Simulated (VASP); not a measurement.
# RbPd (Fm-3m) in VASP: relaxation of the atoms with r2SCAN

Aim: the relaxation of the atoms of RbPd with r2SCAN.

All numbers are computed with VASP 6.6.1; they aren't measurements. Logs are shortened: lines on timing, memory, paths and dates and some standing lists are left out, and cuts for length are marked.

## Step 1: The undisturbed crystal

It takes space group Fm-3m (No. 225, cubic). Conventional cell: a = 6.230 Å, b = 6.230 Å, c = 6.230 Å, α = 90.00°, β = 90.00°, γ = 90.00°. Rb (site symmetry m-3m) is surrounded by 6 Pd at 3.11 Å. Pd (site symmetry m-3m) has 6 Rb at 3.11 Å as nearest neighbours.

The cell was built by a generator and needn't be a form met in nature.

## Step 2: Relaxation of the atoms, r2SCAN (atoms moved at random, drawn with an rms of 0.1 Å)

INCAR reads:

```
PREC     = Accurate       # precision mode
ENCUT    = 520            # plane-wave cutoff, eV
EDIFF    = 1E-6           # SCF threshold, eV
ISMEAR   = 1              # smearing method
SIGMA    = 0.1            # smearing width, eV
LREAL    = False          # projectors in reciprocal space
LASPH    = True           # aspherical terms in the spheres
NELM     = 80             # most SCF steps
ALGO     = Normal         # electronic algorithm
ISIF     = 2              # what is computed and relaxed
LWAVE    = False          # write WAVECAR
LCHARG   = False          # write CHGCAR
METAGGA  = R2SCAN         # meta-GGA
LMIXTAU  = True         
IBRION   = 2              # ionic algorithm
NSW      = 40             # ionic steps
EDIFFG   = -0.005         # ionic threshold
```

KPOINTS reads:

```
regular mesh
0
Gamma
  7 7 7
```

POSCAR reads:

```
RbPd
1.0
    0.0000000000      3.1148990200      3.1148990200
    3.1148990200      0.0000000000      3.1148990200
    3.1148990200      3.1148990200      0.0000000000
Rb Pd
1 1
Direct
    0.5310730000      0.4856490000      0.4834670000
   -0.0163110000     -0.0042560000      0.0074510000
```

Potentials or basis: VASP PAW PBE potentials, release 64 (Rb_sv, Pd).

Run with:

```console
> cat potpaw_PBE.64/Rb_sv/POTCAR potpaw_PBE.64/Pd/POTCAR > POTCAR
> mpirun -np 1 vasp_std > vasp.out
```

OUTCAR:

```text
PREC = Accurate
   ENCUT = 520
   EDIFF = 1E-6
   ISMEAR = 1
   LREAL = False
   LASPH = True
   NELM = 80
   ISIF = 2
   METAGGA = R2SCAN
   IBRION = 2
   NSW = 40
   EDIFFG = -0.005

 ion  position               nearest neighbor table
   1  0.531  0.486  0.483-   2 3.00   2 3.01   2 3.05   2 3.19   2 3.22   2 3.23
   2  0.984  0.996  0.007-   1 3.00   1 3.01   1 3.05   1 3.19   1 3.22   1 3.23

  LATTYP: Found a face centered cubic cell.
 ALAT       =     6.2297980400

  Lattice vectors:

 A1 = (   0.0000000000,   3.1148990200,   3.1148990200)
 A2 = (   3.1148990200,   0.0000000000,   3.1148990200)
 A3 = (   3.1148990200,   3.1148990200,   0.0000000000)

Analysis of symmetry for initial positions (statically):
=====================================================================
 Subroutine PRICEL returns:
 Original cell was already a primitive cell.

 Routine SETGRP: Setting up the symmetry group for a
 face centered cubic supercell.

 Subroutine GETGRP returns: Found  1 space group operations
 (whereof  1 operations were pure point group operations)
 out of a pool of 48 trial point group operations.

The static configuration has the point symmetry C_1 .

Analysis of symmetry for dynamics (positions and initial velocities):
=====================================================================
 Subroutine PRICEL returns:
 Original cell was already a primitive cell.

 Routine SETGRP: Setting up the symmetry group for a
 face centered cubic supercell.

 Subroutine GETGRP returns: Found  1 space group operations
 (whereof  1 operations were pure point group operations)
 out of a pool of 48 trial point group operations.

The dynamic configuration has the point symmetry C_1 .

 Subroutine INISYM returns: Found  1 space group operations
 (whereof  1 operations are pure point group operations),
 and found     1 'primitive' translations

----------------------------------------------------------------------------------------

                                     Primitive cell

  volume of cell :      60.4452

  direct lattice vectors                    reciprocal lattice vectors
     0.000000000  3.114899020  3.114899020    -0.160518847  0.160518847  0.160518847
     3.114899020  0.000000000  3.114899020     0.160518847 -0.160518847  0.160518847
     3.114899020  3.114899020  0.000000000     0.160518847  0.160518847 -0.160518847

  length of vectors
     4.405132440  4.405132440  4.405132440     0.278026799  0.278026799  0.278026799

  position of ions in fractional coordinates (direct lattice)
     0.531073000  0.485649000  0.483467000
     0.983689000  0.995744000  0.007451000

  ion indices of the primitive-cell ions
   primitive index   ion index
                 1           1
                 2           2

----------------------------------------------------------------------------------------

 KPOINTS: regular mesh

Automatic generation of k-mesh.
 Grid dimensions read from file:
 generate k-points for:    7    7    7

 Generating k-lattice:

  Cartesian coordinates                     Fractional coordinates (reciprocal lattice)
    -0.022931264  0.022931264  0.022931264     0.142857143  0.000000000  0.000000000
     0.022931264 -0.022931264  0.022931264     0.000000000  0.142857143  0.000000000
     0.022931264  0.022931264 -0.022931264     0.000000000  0.000000000  0.142857143

  Length of vectors
     0.039718114  0.039718114  0.039718114

  Shift w.r.t. Gamma in fractional coordinates (k-lattice)
     0.000000000  0.000000000  0.000000000

 Subroutine IBZKPT returns following result:
 ===========================================

 Found    172 irreducible k-points:

 Following reciprocal coordinates:
            Coordinates               Weight
  0.000000  0.000000  0.000000      1.000000
  0.142857  0.000000  0.000000      2.000000
  0.000000  0.142857  0.000000      2.000000
  0.000000  0.000000  0.142857      2.000000
  0.142857  0.142857  0.142857      2.000000
  0.285714  0.000000  0.000000      2.000000
[... 16 lines left out ...]
  0.142857 -0.142857 -0.142857      2.000000
  0.285714  0.285714  0.142857      2.000000
 [... further k-points ...]
   k-points           NKPTS =    172   k-points in BZ     NKDIM =    172   number of bands    NBANDS=     13
   number of dos      NEDOS =    301   number of ions     NIONS =      2
   total plane-waves  NPLWV =  46656
   dimension x,y,z NGX =    36 NGY =   36 NGZ =   36
   dimension x,y,z NGXF=    72 NGYF=   72 NGZF=   72
   ions per type =               1   1
   NGX,Y,Z   is equivalent  to a cutoff of  13.59, 13.59, 13.59 a.u.
   NGXF,Y,Z  is equivalent  to a cutoff of  27.17, 27.17, 27.17 a.u.
 SYSTEM =  unknown system
   PREC   = accura    normal or accurate (medium, high low for compatibility)
   ISTART =      0    job   : 0-new  1-cont  2-samecut
   ICHARG =      2    charge: 1-file 2-atom 10-const
   ISPIN  =      1    spin polarized calculation?
   LNONCOLLINEAR =      F non collinear calculations
   LSORBIT =      F    spin-orbit coupling
   LASPH  =      T    aspherical Exc in radial PAW
   ENCUT  =  520.0 eV  38.22 Ry    6.18 a.u.   8.19  8.19  8.19*2*pi/ulx,y,z
   NELM   =     80;   NELMIN=  2; NELMDL= -5     # of ELM steps
   EDIFF  = 0.1E-05   stopping-criterion for ELM
   LREAL  =      F    real-space projection
   EDIFFG = -.5E-02   stopping-criterion for IOM
   NSW    =     40    number of steps for IOM
   IBRION =      2    ionic relax: 0-MD 1-quasi-New 2-CG
   NFREE  =      1    steps in history (QN), initial steepest desc. (CG)
   ISIF   =      2    stress and relaxation
   ISYM   =      2    0-nonsym 1-usesym 2-fastsym
   POTIM  = 0.5000    time-step for ionic-motion
   TEBEG  =    0.0;   TEEND  =   0.0 temperature during run
   PSTRESS=    0.0 pullay stress
   NELECT =      19.0000    total number of electrons
   NUPDOWN=      -1.0000    fix difference up-down
   EMIN   =  10.00;   EMAX   =-10.00  energy-range for DOS
   EFERMI =   0.00;   METHOD = LEGACY
   ISMEAR =     1;   SIGMA  =   0.10  broadening in eV -4-tet -1-fermi 0-gaus
   EFERMI_NEDOS =   21; number of points for ismear=-14 and -15
   IALGO  =     38    algorithm
   IMIX   =      4    mixing-type and parameters
     AMIX     =   0.40;   BMIX     =  1.00
     AMIX_MAG =   1.60;   BMIX_MAG =  1.00
  volume/ion in A,a.u.               =      30.22       203.95
  Fermi-wavevector in a.u.,A,eV,Ry     =   1.113112  2.103476 16.857857  1.239018
  Thomas-Fermi vector in A             =   2.249693
   LORBIT       =      0    0 simple, 1 ext, 2 COOP (PROOUT), +10 PAW based schemes
   METAGGA = R2SCAN    functional components
   LHFCALC =     F    Hartree Fock is set to
   AEXX    =    0.0000 exact exchange contribution
   IVDW    =     0    specifies the selected vdW correction
   LEPSILON=     F    determine dielectric tensor
   LRPA    =     F    only Hartree local field effects (RPA)
 conjugate gradient relaxation of ions
 non-spin polarized calculation
 Methfessel and Paxton  Order N= 1 SIGMA  =   0.10
  energy-cutoff  :      520.00
  volume of cell :       60.45
 maximum number of plane-waves:      1647
 NGX is ok and might be reduce to    36
   NGX = 17   NGY = 17   NGZ = 17

--------------------------------------- Ionic step        1  -------------------------------------------

 number of electron      19.0000000 magnetization

 Free energy of the ion-electron system (eV)
  ---------------------------------------------------
  ext. energy  EPLUGINS =         0.00000000
  ---------------------------------------------------
  free energy    TOTEN  =       -35.42251257 eV

  energy without entropy =      -35.42423154  energy(sigma->0) =      -35.42308556

------------------------ aborting loop because EDIFF is reached ----------------------------------------

  FORCE on cell =-STRESS in cart. coord.  units (eV):
  Direction    XX          YY          ZZ          XY          YZ          ZX
  --------------------------------------------------------------------------------------
  -------------------------------------------------------------------------------------
  Total        1.0803977      1.0396740      1.0957390      0.0321476     -0.0352102      0.0518201
  in kB       28.6373173     27.5578818     29.0439566      0.8521119     -0.9332912      1.3735584
  external PRESSURE =      28.4130519 kB  Pullay stress =       0.0000000 kB

 VOLUME and BASIS-vectors are now :
 -----------------------------------------------------------------------------
  energy-cutoff  :      520.00
  volume of cell :       60.45
      direct lattice vectors                 reciprocal lattice vectors
     0.000000000  3.114899020  3.114899020    -0.160518847  0.160518847  0.160518847
     3.114899020  0.000000000  3.114899020     0.160518847 -0.160518847  0.160518847
     3.114899020  3.114899020  0.000000000     0.160518847  0.160518847 -0.160518847
[... 109 lines left out ...]
 POSITION                                       TOTAL-FORCE (eV/Angst)
 -----------------------------------------------------------------------------------
      3.08722      3.11399      3.09148        -0.043139      0.027299      0.048675
      6.17123      3.13350      3.12634         0.043139     -0.027299     -0.048675
 -----------------------------------------------------------------------------------
    total drift:                                0.001287     -0.000498     -0.001622

  FREE ENERGIE OF THE ION-ELECTRON SYSTEM (eV)
  ---------------------------------------------------
  free  energy   TOTEN  =       -35.4409905062 eV

  energy  without entropy=      -35.4427205691  energy(sigma->0) =      -35.44156719

--------------------------------------- Ionic step        5  -------------------------------------------

 number of electron      18.9999999 magnetization

 Free energy of the ion-electron system (eV)
  ---------------------------------------------------
  ext. energy  EPLUGINS =         0.00000000
  ---------------------------------------------------
  free energy    TOTEN  =       -35.44270614 eV

  energy without entropy =      -35.44443275  energy(sigma->0) =      -35.44328167

 E-fermi :   2.5589     XC(G=0):  -9.2958

 val. band max:        2.4530474218   @ k =   0.0000   0.1429   0.4286
 cond. band min:       2.5848515125   @ k =  -0.4286   0.1429  -0.4286
 fundamental gap:      0.1318040907
 Fermi energy:         2.5588752947

 k-point     1 :       0.0000    0.0000    0.0000
  band No.  band energies     occupation
      1     -25.4773      2.00000
      2      -8.9596      2.00000
      3      -8.9596      2.00000
      4      -8.9596      2.00000
      5      -0.1441      2.00000
      6       0.7400      2.00000
      7       0.7400      2.00000
      8       0.7514      2.00000
      9       0.7514      2.00000
     10       0.7514      2.00000
     11       9.2221      0.00000
     12       9.2222      0.00000
     13       9.2222      0.00000

 k-point     2 :       0.1429    0.0000    0.0000
  band No.  band energies     occupation
      1     -25.4713      2.00000
      2      -9.0573      2.00000
      3      -8.9802      2.00000
      4      -8.9802      2.00000
      5       0.2319      2.00000
      6       0.7694      2.00000
      7       0.8145      2.00000
      8       0.8145      2.00000
      9       0.8365      2.00000
     10       0.8366      2.00000
     11       7.9373      0.00000
[... 339 lines left out ...]
 k-point    24 :       0.2857    0.2857    0.1429
  band No.  band energies     occupation
      1     -25.4588      2.00000
      2      -9.2169      2.00000
      3      -9.0329      2.00000
      4      -9.0269      2.00000
      5       0.6659      2.00000
      6       0.7569      2.00000
      7       0.8939      2.00000
      8       0.9997      2.00000
      9       1.0205      2.00000
     10       1.4800      2.00000
     11       6.4865      0.00000
     12       7.4453      0.00000
     13       8.0940      0.00000

 [... further k-points ...]
[... 5 lines left out ...]
  --------------------------------------------------------------------------------------
  -------------------------------------------------------------------------------------
  Total        1.0242141      1.0242727      1.0242416      0.0000569     -0.0000739      0.0000877
  in kB       27.1480988     27.1496528     27.1488277      0.0015083     -0.0019588      0.0023234
  external PRESSURE =      27.1488597 kB  Pullay stress =       0.0000000 kB

 VOLUME and BASIS-vectors are now :
 -----------------------------------------------------------------------------
  energy-cutoff  :      520.00
  volume of cell :       60.45
      direct lattice vectors                 reciprocal lattice vectors
     0.000000000  3.114899020  3.114899020    -0.160518847  0.160518847  0.160518847
     3.114899020  0.000000000  3.114899020     0.160518847 -0.160518847  0.160518847
     3.114899020  3.114899020  0.000000000     0.160518847  0.160518847 -0.160518847

 POSITION                                       TOTAL-FORCE (eV/Angst)
 -----------------------------------------------------------------------------------
      3.07134      3.12470      3.10898         0.001593     -0.002871     -0.000582
      6.18711      3.12279      3.10884        -0.001593      0.002871      0.000582
 -----------------------------------------------------------------------------------
    total drift:                                0.001256     -0.000403     -0.001755

  FREE ENERGIE OF THE ION-ELECTRON SYSTEM (eV)
  ---------------------------------------------------
  free  energy   TOTEN  =       -35.4427061362 eV

  energy  without entropy=      -35.4444327509  energy(sigma->0) =      -35.44328167

 reached required accuracy - stopping structural energy minimisation
```

It took 17 min on 1 thread of Intel Xeon 6975P-C (Granite Rapids), shared host; peak memory 0.34 GiB.

Results:

- Free energy: -35.4427 eV
- Energy gained by relaxing: 10.1 meV/atom
- Ionic steps: 5
- Pressure after relaxing: 2.7 GPa
- Largest force after relaxing: 0.003 eV/Å
- Band gap on the k mesh: none (metal or under the smearing width)

Forces on the atoms (eV/Å):
```
Rb   0.002 -0.003 -0.001
Pd  -0.002  0.003  0.001
```

Step by step:
```csv
step,energy change (eV),largest force (eV/Å),pressure (GPa)
1,0.0000,0.2320,2.84
2,-0.0049,0.2027,2.80
3,-0.0155,0.1120,2.74
4,-0.0185,0.0705,2.72
5,-0.0202,0.0033,2.71
```

Final structure:
```xyz
2
Lattice="0.0000 3.1149 3.1149 3.1149 0.0000 3.1149 3.1149 3.1149 0.0000" Properties=species:S:1:pos:R:3 pbc="T T T"
Rb    3.0713    3.1247    3.1090
Pd    6.1871    3.1228    3.1088
```

Levels at points of the mesh, in eV from the Fermi level:
| k point | band 5 | band 6 | band 7 | band 8 | band 9 | band 10 | band 11 | band 12 | band 13 |
| --- | --- | --- | --- | --- | --- | --- | --- | --- | --- |
| (0.00, 0.00, 0.00) | -2.70 | -1.82 | -1.82 | -1.81 | -1.81 | -1.81 | 6.66 | 6.66 | 6.66 |

Caveat: the PAW data sets were made with another functional, which shifts forces and pressure a little.
